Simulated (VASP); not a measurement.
# TePb2O (alpha-NaFeO2 type (invented)) (R-3m) in VASP: notebook

TePb2O (alpha-NaFeO2 type (invented)) is run at these levels: PBEsol; tasks: single point, relaxation of cell and atoms.

Everything below comes from runs of VASP 6.6.1. Logs are shortened: lines on timing, memory, paths and dates and some standing lists are left out, and cuts for length are marked.

### Step 1. The cell of the first run

Symmetry: R-3m, No. 166, trigonal system. The conventional cell has a = 4.077 Å, b = 4.077 Å, c = 20.267 Å, α = 90.00°, β = 90.00°, γ = 120.00°. Within 3.5 Å of O (site symmetry -3m) lie 6 Pb at 2.67 Å. Within 4.2 Å of Te (site symmetry -3m) lie 6 Pb at 3.16 Å and 6 Te at 4.08 Å and 6 O at 4.12 Å. Within 3.5 Å of Pb (site symmetry 3m) lie 3 O at 2.67 Å and 3 Te at 3.16 Å and 3 Pb at 3.46 Å.

### Step 2. Single point, PBEsol

The input, INCAR:

```
PREC = Accurate
ENCUT = 520
EDIFF = 1E-7
ISMEAR = 0
SIGMA = 0.1
LREAL = F
LASPH = T
NELM = 100
ALGO = Normal
ISIF = 2
LWAVE = F
LCHARG = F
GGA = PS
NBANDS = 28
```

The input, KPOINTS:

```
Automatic mesh
0
Gamma
  6 6 6
```

The input, POSCAR:

```
TePb2O
1.0
    2.0385278561      1.1769447692      6.7558101198
   -2.0385278561      1.1769447692      6.7558101198
    0.0000000000     -2.3538890501      6.7558102049
O Te Pb
1 1 2
Direct
    1.0000000000      0.0000000000      0.0000000000
    0.5000000000      0.5000000000      0.5000000000
    0.2706792117      0.2706792117      0.2706792117
    0.7293207883      0.7293207883      0.7293207883
```

Potentials or basis: VASP PAW PBE potentials, release 64 (O, Te, Pb_d).

Run with:

```
$ cat potpaw_PBE.64/O/POTCAR potpaw_PBE.64/Te/POTCAR potpaw_PBE.64/Pb_d/POTCAR > POTCAR
$ mpirun -np 1 vasp_std > vasp.out
```

OUTCAR:

```text
PREC = Accurate
   ENCUT = 520
   EDIFF = 1E-7
   ISMEAR = 0
   LREAL = F
   LASPH = T
   NELM = 100
   ISIF = 2
   GGA = PS

 ion  position               nearest neighbor table
   1  0.000  0.000  0.000-   4 2.67   3 2.67   4 2.67   4 2.67   3 2.67   3 2.67
   2  0.500  0.500  0.500-   3 3.16   4 3.16   3 3.16   3 3.16   4 3.16   4 3.16
   3  0.271  0.271  0.271-   1 2.67   1 2.67   1 2.67   2 3.16   2 3.16   2 3.16   4 3.46   4 3.46
                             4 3.46
   4  0.729  0.729  0.729-   1 2.67   1 2.67   1 2.67   2 3.16   2 3.16   2 3.16   3 3.46   3 3.46
                             3 3.46

  LATTYP: Found a trigonal (rhomboedric) cell.
 ALAT       =     7.1541432181
 COS(alpha) =     0.8376142048

  Lattice vectors:

 A1 = (   2.0385278561,   1.1769447692,   6.7558101198)
 A2 = (  -2.0385278561,   1.1769447692,   6.7558101198)
 A3 = (   0.0000000000,  -2.3538890501,   6.7558102049)

Analysis of symmetry for initial positions (statically):
=====================================================================
 Subroutine PRICEL returns:
 Original cell was already a primitive cell.

 Routine SETGRP: Setting up the symmetry group for a
 trigonal (rhombohedral) supercell.

 Subroutine GETGRP returns: Found 12 space group operations
 (whereof 12 operations were pure point group operations)
 out of a pool of 12 trial point group operations.

The static configuration has the point symmetry D_3d.

Analysis of symmetry for dynamics (positions and initial velocities):
=====================================================================
 Subroutine PRICEL returns:
 Original cell was already a primitive cell.

 Routine SETGRP: Setting up the symmetry group for a
 trigonal (rhombohedral) supercell.

 Subroutine GETGRP returns: Found 12 space group operations
 (whereof 12 operations were pure point group operations)
 out of a pool of 12 trial point group operations.

The dynamic configuration has the point symmetry D_3d.

 Subroutine INISYM returns: Found 12 space group operations
 (whereof 12 operations are pure point group operations),
 and found     1 'primitive' translations

----------------------------------------------------------------------------------------

                                     Primitive cell

  volume of cell :      97.2526

  direct lattice vectors                    reciprocal lattice vectors
     2.038527856  1.176944769  6.755810120     0.245275039  0.141609611  0.049340242
    -2.038527856  1.176944769  6.755810120    -0.245275039  0.141609611  0.049340242
     0.000000000 -2.353889050  6.755810205     0.000000000 -0.283219219  0.049340253

  length of vectors
     7.154143218  7.154143218  7.154143218     0.287484932  0.287484932  0.287484932

  position of ions in fractional coordinates (direct lattice)
     0.000000000  0.000000000  0.000000000
     0.500000000  0.500000000  0.500000000
     0.270679212  0.270679212  0.270679212
     0.729320788  0.729320788  0.729320788

  ion indices of the primitive-cell ions
   primitive index   ion index
                 1           1
                 2           2
                 3           3
                 4           4

----------------------------------------------------------------------------------------

 KPOINTS: Automatic mesh

Automatic generation of k-mesh.
 Grid dimensions read from file:
 generate k-points for:    6    6    6

 Generating k-lattice:

  Cartesian coordinates                     Fractional coordinates (reciprocal lattice)
     0.040879173  0.023601602  0.008223374     0.166666667 -0.000000000 -0.000000000
    -0.040879173  0.023601602  0.008223374    -0.000000000  0.166666667 -0.000000000
     0.000000000 -0.047203203  0.008223375     0.000000000  0.000000000  0.166666667

  Length of vectors
     0.047914155  0.047914155  0.047914155

  Shift w.r.t. Gamma in fractional coordinates (k-lattice)
     0.000000000  0.000000000  0.000000000

 Subroutine IBZKPT returns following result:
 ===========================================

 Found     32 irreducible k-points:

 Following reciprocal coordinates:
            Coordinates               Weight
  0.000000  0.000000  0.000000      1.000000
  0.166667  0.000000  0.000000      6.000000
  0.333333  0.000000 -0.000000      6.000000
  0.500000  0.000000 -0.000000      3.000000
  0.166667  0.166667  0.000000      6.000000
  0.333333  0.166667 -0.000000     12.000000
[... 16 lines left out ...]
  0.500000  0.500000  0.166667      6.000000
 -0.333333  0.500000  0.166667     12.000000
 [... further k-points ...]
   k-points           NKPTS =     32   k-points in BZ     NKDIM =     32   number of bands    NBANDS=     28
   number of dos      NEDOS =    301   number of ions     NIONS =      4
   total plane-waves  NPLWV = 157464
   dimension x,y,z NGX =    54 NGY =   54 NGZ =   54
   dimension x,y,z NGXF=   108 NGYF=  108 NGZF=  108
   ions per type =               1   1   2
   NGX,Y,Z   is equivalent  to a cutoff of  12.55, 12.55, 12.55 a.u.
   NGXF,Y,Z  is equivalent  to a cutoff of  25.10, 25.10, 25.10 a.u.
 SYSTEM =  unknown system
   PREC   = accura    normal or accurate (medium, high low for compatibility)
   ISTART =      0    job   : 0-new  1-cont  2-samecut
   ICHARG =      2    charge: 1-file 2-atom 10-const
   ISPIN  =      1    spin polarized calculation?
   LNONCOLLINEAR =      F non collinear calculations
   LSORBIT =      F    spin-orbit coupling
   LASPH  =      T    aspherical Exc in radial PAW
   ENCUT  =  520.0 eV  38.22 Ry    6.18 a.u.  13.30 13.30 13.30*2*pi/ulx,y,z
   NELM   =    100;   NELMIN=  2; NELMDL= -5     # of ELM steps
   EDIFF  = 0.1E-06   stopping-criterion for ELM
   LREAL  =      F    real-space projection
   EDIFFG = 0.1E-05   stopping-criterion for IOM
   NSW    =      0    number of steps for IOM
   IBRION =     -1    ionic relax: 0-MD 1-quasi-New 2-CG
   NFREE  =      0    steps in history (QN), initial steepest desc. (CG)
   ISIF   =      2    stress and relaxation
   ISYM   =      2    0-nonsym 1-usesym 2-fastsym
   POTIM  = 0.5000    time-step for ionic-motion
   TEBEG  =    0.0;   TEEND  =   0.0 temperature during run
   PSTRESS=    0.0 pullay stress
   NELECT =      40.0000    total number of electrons
   NUPDOWN=      -1.0000    fix difference up-down
   EMIN   =  10.00;   EMAX   =-10.00  energy-range for DOS
   EFERMI =   0.00;   METHOD = LEGACY
   ISMEAR =     0;   SIGMA  =   0.10  broadening in eV -4-tet -1-fermi 0-gaus
   EFERMI_NEDOS =   21; number of points for ismear=-14 and -15
   IALGO  =     38    algorithm
   IMIX   =      4    mixing-type and parameters
     AMIX     =   0.40;   BMIX     =  1.00
     AMIX_MAG =   1.60;   BMIX_MAG =  1.00
  volume/ion in A,a.u.               =      24.31       164.07
  Fermi-wavevector in a.u.,A,eV,Ry     =   1.217478  2.300699 20.167265  1.482252
  Thomas-Fermi vector in A             =   2.352797
   LORBIT       =      0    0 simple, 1 ext, 2 COOP (PROOUT), +10 PAW based schemes
   GGA     = PS    functional components
   LHFCALC =     F    Hartree Fock is set to
   AEXX    =    0.0000 exact exchange contribution
   IVDW    =     0    specifies the selected vdW correction
   LEPSILON=     F    determine dielectric tensor
   LRPA    =     F    only Hartree local field effects (RPA)
 non-spin polarized calculation
 Gauss-broadening in eV      SIGMA  =   0.10
  energy-cutoff  :      520.00
  volume of cell :       97.25
 maximum number of plane-waves:      2640
 NGX is ok and might be reduce to    54
   NGX = 27   NGY = 27   NGZ = 27

 number of electron      40.0000000 magnetization

 Free energy of the ion-electron system (eV)
  ---------------------------------------------------
  ext. energy  EPLUGINS =         0.00000000
  ---------------------------------------------------
  free energy    TOTEN  =       -18.87906875 eV

  energy without entropy =      -18.87706193  energy(sigma->0) =      -18.87806534

 E-fermi :   6.4024     XC(G=0): -10.2846

 val. band max:        6.3616096243   @ k =   0.0000   0.0000   0.0000
 cond. band min:       6.8343195192   @ k =   0.0000   0.0000   0.0000
 fundamental gap:      0.4727098950
 Fermi energy:         6.4023762732

 k-point     1 :       0.0000    0.0000    0.0000
  band No.  band energies     occupation
      1     -10.7174      2.00000
      2     -10.2587      2.00000
      3     -10.2587      2.00000
      4     -10.2362      2.00000
      5     -10.2217      2.00000
      6     -10.2217      2.00000
[... 20 lines left out ...]
     27      12.8148      0.00000
     28      13.9367      0.00000

 k-point     2 :       0.1667    0.0000    0.0000
  band No.  band energies     occupation
      1     -10.8275      2.00000
      2     -10.2685      2.00000
      3     -10.2585      2.00000
      4     -10.2093      2.00000
      5     -10.2010      2.00000
      6     -10.1676      2.00000
[... 20 lines left out ...]
     27      12.8018      0.00000
     28      13.9142      0.00000

 k-point     3 :       0.3333    0.0000   -0.0000
  band No.  band energies     occupation
      1     -10.9736      2.00000
      2     -10.2710      2.00000
      3     -10.2621      2.00000
      4     -10.1879      2.00000
      5     -10.1662      2.00000
      6     -10.1593      2.00000
[... 20 lines left out ...]
     27      12.6215      0.00000
     28      14.3784      0.00000

 k-point     4 :       0.5000    0.0000   -0.0000
  band No.  band energies     occupation
      1     -11.0305      2.00000
      2     -10.2664      2.00000
      3     -10.2653      2.00000
      4     -10.2062      2.00000
      5     -10.1775      2.00000
      6     -10.1261      2.00000
[... 20 lines left out ...]
     27      12.7259      0.00000
     28      14.2218      0.00000

 k-point     5 :       0.1667    0.1667    0.0000
  band No.  band energies     occupation
      1     -10.8278      2.00000
      2     -10.2684      2.00000
      3     -10.2599      2.00000
      4     -10.2083      2.00000
      5     -10.1988      2.00000
      6     -10.1684      2.00000
[... 20 lines left out ...]
     27      13.1071      0.00000
     28      13.4725      0.00000

 k-point     6 :       0.3333    0.1667   -0.0000
  band No.  band energies     occupation
      1     -10.9407      2.00000
      2     -10.2729      2.00000
      3     -10.2519      2.00000
      4     -10.2071      2.00000
      5     -10.1818      2.00000
      6     -10.1544      2.00000
[... 463 lines left out ...]
      5     -10.1899      2.00000
      6     -10.1468      2.00000
[... 20 lines left out ...]
     27      12.8063      0.00000
     28      14.8329      0.00000

 k-point    22 :      -0.1667    0.3333    0.1667
  band No.  band energies     occupation
      1     -11.0277      2.00000
      2     -10.2628      2.00000
      3     -10.2572      2.00000
      4     -10.2107      2.00000
      5     -10.1723      2.00000
      6     -10.1510      2.00000
[... 20 lines left out ...]
     27      12.9865      0.00000
     28      15.1523      0.00000

 k-point    23 :       0.5000    0.5000    0.1667
  band No.  band energies     occupation
      1     -10.9777      2.00000
      2     -10.2791      2.00000
      3     -10.2685      2.00000
      4     -10.1943      2.00000
      5     -10.1574      2.00000
      6     -10.1533      2.00000
[... 20 lines left out ...]
     27      12.4113      0.00000
     28      15.2386      0.00000

 k-point    24 :      -0.3333    0.5000    0.1667
  band No.  band energies     occupation
      1     -11.0281      2.00000
      2     -10.2738      2.00000
      3     -10.2584      2.00000
      4     -10.2091      2.00000
      5     -10.1839      2.00000
      6     -10.1444      2.00000
[... 20 lines left out ...]
     27      12.5954      0.00000
     28      14.8574      0.00000

 [... further k-points ...]

------------------------ aborting loop because EDIFF is reached ----------------------------------------

  FORCE on cell =-STRESS in cart. coord.  units (eV):
  Direction    XX          YY          ZZ          XY          YZ          ZX
  --------------------------------------------------------------------------------------
  -------------------------------------------------------------------------------------
  Total       -0.1905696     -0.1905696     -0.1780947      0.0000000      0.0000000      0.0000000
  in kB       -3.1395172     -3.1395172     -2.9340004      0.0000000      0.0000000      0.0000000
  external PRESSURE =      -3.0710116 kB  Pullay stress =       0.0000000 kB

 VOLUME and BASIS-vectors are now :
 -----------------------------------------------------------------------------
  energy-cutoff  :      520.00
  volume of cell :       97.25
      direct lattice vectors                 reciprocal lattice vectors
     2.038527856  1.176944769  6.755810120     0.245275039  0.141609611  0.049340242
    -2.038527856  1.176944769  6.755810120    -0.245275039  0.141609611  0.049340242
     0.000000000 -2.353889050  6.755810205     0.000000000 -0.283219219  0.049340253

 POSITION                                       TOTAL-FORCE (eV/Angst)
 -----------------------------------------------------------------------------------
      0.00000      0.00000      0.00000        -0.000000     -0.000000     -0.000000
      0.00000      0.00000     10.13372         0.000000     -0.000000     -0.000000
      0.00000      0.00000      5.48597        -0.000000     -0.000000     -0.024957
      0.00000      0.00000     14.78146        -0.000000      0.000000      0.024957
 -----------------------------------------------------------------------------------
    total drift:                               -0.000000     -0.000000      0.000000

  FREE ENERGIE OF THE ION-ELECTRON SYSTEM (eV)
  ---------------------------------------------------
  free  energy   TOTEN  =       -18.8790687477 eV

  energy  without entropy=      -18.8770619333  energy(sigma->0) =      -18.87806534
```

It took 2.5 min on 1 thread of Intel Xeon 6975P-C (Granite Rapids), shared host; peak memory 0.41 GiB.

What came out:

```yaml
Free_energy: -18.8791 eV
Pressure: -0.3 GPa
Largest_force: 0.025 eV/Å
Band_gap_on_the_k_mesh: zero (band 20 reaches 6.83 eV, above the bottom of band 21 at 6.34 eV)
```

Forces in eV/Å, atoms in the order of the input:
```
O    0.000  0.000  0.000
Te   0.000  0.000  0.000
Pb   0.000  0.000 -0.025
Pb   0.000  0.000  0.025
```

Caveat: the PAW data sets were made with another functional, which shifts forces and pressure a little; spin-orbit coupling is left out, which moves the levels of the heavy elements.

### Step 3. Relaxation of cell and atoms, PBEsol

This run uses another cell than the first one, of 26.87 Å³/atom, 1.105 times its volume.

The input, INCAR:

```
ALGO = Normal
EDIFF = 1E-7
EDIFFG = -0.05
ENCUT = 600
GGA = PS
IBRION = 2
ISIF = 3
ISMEAR = 0
LASPH = T
LCHARG = F
LREAL = F
LWAVE = F
NELM = 60
NSW = 100
PREC = Accurate
SIGMA = 0.1
```

The input, KPOINTS:

```
k-points
0
Gamma
  6 6 6
```

The input, POSCAR:

```
TePb2O
1.0
    2.1177850000      1.2227040000      6.9166560000
   -2.1177850000      1.2227040000      6.9166560000
    0.0000000000     -2.4454070000      6.9166560000
O Te Pb
1 1 2
Direct
    1.0000000000      0.0000000000      0.0000000000
    0.5000000000      0.5000000000      0.5000000000
    0.2500000000      0.2500000000      0.2500000000
    0.7500000000      0.7500000000      0.7500000000
```

Potentials or basis: VASP PAW PBE potentials, release 64 (O, Te, Pb_d).

Run with:

```
$ cat potpaw_PBE.64/O/POTCAR potpaw_PBE.64/Te/POTCAR potpaw_PBE.64/Pb_d/POTCAR > POTCAR
$ mpirun -np 1 vasp_std > vasp.out
```

Run time: 15 min. Hardware: 1 thread of Intel Xeon 6975P-C (Granite Rapids), shared host; peak memory 0.63 GiB.

The run converged. Its results:

| Property | Result |
| --- | --- |
| Free energy | -18.8843 eV |
| Relaxed volume | 24.21 Å³/atom |
| Relaxed cell | a = 7.110 Å, b = 7.110 Å, c = 7.110 Å, α = 33.37°, β = 33.37°, γ = 33.37° |
| Space group after relaxing (to 0.05 Å) | R-3m (No. 166) |
| Energy gained by relaxing | 360.0 meV/atom |
| Ionic steps | 9 |
| Pressure after relaxing | 0.0 GPa |
| Largest force after relaxing | 0.015 eV/Å |
| Band gap on the k mesh | zero (band 20 reaches 6.89 eV, above the bottom of band 21 at 6.41 eV) |

Forces in eV/Å, atoms in the order of the input:
```
O    0.000  0.000  0.000
Te   0.000  0.000  0.000
Pb   0.000  0.000  0.015
Pb   0.000  0.000 -0.015
```

Stress tensor (GPa, compression positive):
```
-0.12  0.00  0.00
 0.00 -0.12  0.00
 0.00  0.00  0.20
```

Step by step:
```csv
step,energy change (eV),largest force (eV/Å),pressure (GPa),volume (Å³)
1,0.0000,3.0150,-0.22,107.46
2,-0.7285,1.9730,-2.63,106.90
3,-1.2871,0.0611,-4.80,105.81
4,-1.2508,0.8235,6.20,89.53
5,-1.4234,0.3181,-0.57,97.54
6,-1.4235,0.3254,-0.47,97.38
7,-1.4362,0.1289,-0.18,97.00
8,-1.4390,0.0209,0.05,96.72
9,-1.4400,0.0149,-0.01,96.84
```

Final structure:
```yaml
crystal:
  lattice:
    - [2.04138, 1.17859, 6.70809]
    - [-2.04138, 1.17859, 6.70809]
    - [0.00000, -2.35718, 6.70809]
  atoms:
    - { symbol: O, position: [0.00000, 0.00000, 0.00000] }
    - { symbol: Te, position: [0.50000, 0.50000, 0.50000] }
    - { symbol: Pb, position: [0.27051, 0.27051, 0.27052] }
    - { symbol: Pb, position: [0.72949, 0.72949, 0.72949] }
```

Levels at points of the mesh, in eV from the Fermi level:
```tsv
k point	band 18	band 19	band 20	band 21	band 22	band 23
(0.00, 0.00, 0.00)	-0.08	-0.08	0.45	1.11	2.51	2.51
(0.50, 0.00, 0.00)	-2.34	-1.80	-1.36	1.88	3.12	3.18
(0.50, 0.50, 0.00)	-1.51	-0.92	-0.08	-0.03	2.71	3.00
(0.50, 0.50, 0.50)	-1.01	-0.22	-0.22	3.25	3.54	3.54
```

Caveat: the PAW data sets were made with another functional, which shifts forces and pressure a little; spin-orbit coupling is left out, which moves the levels of the heavy elements; the relaxation stopped at a loose force limit of 0.05 eV/Å, so its end isn't a converged minimum.
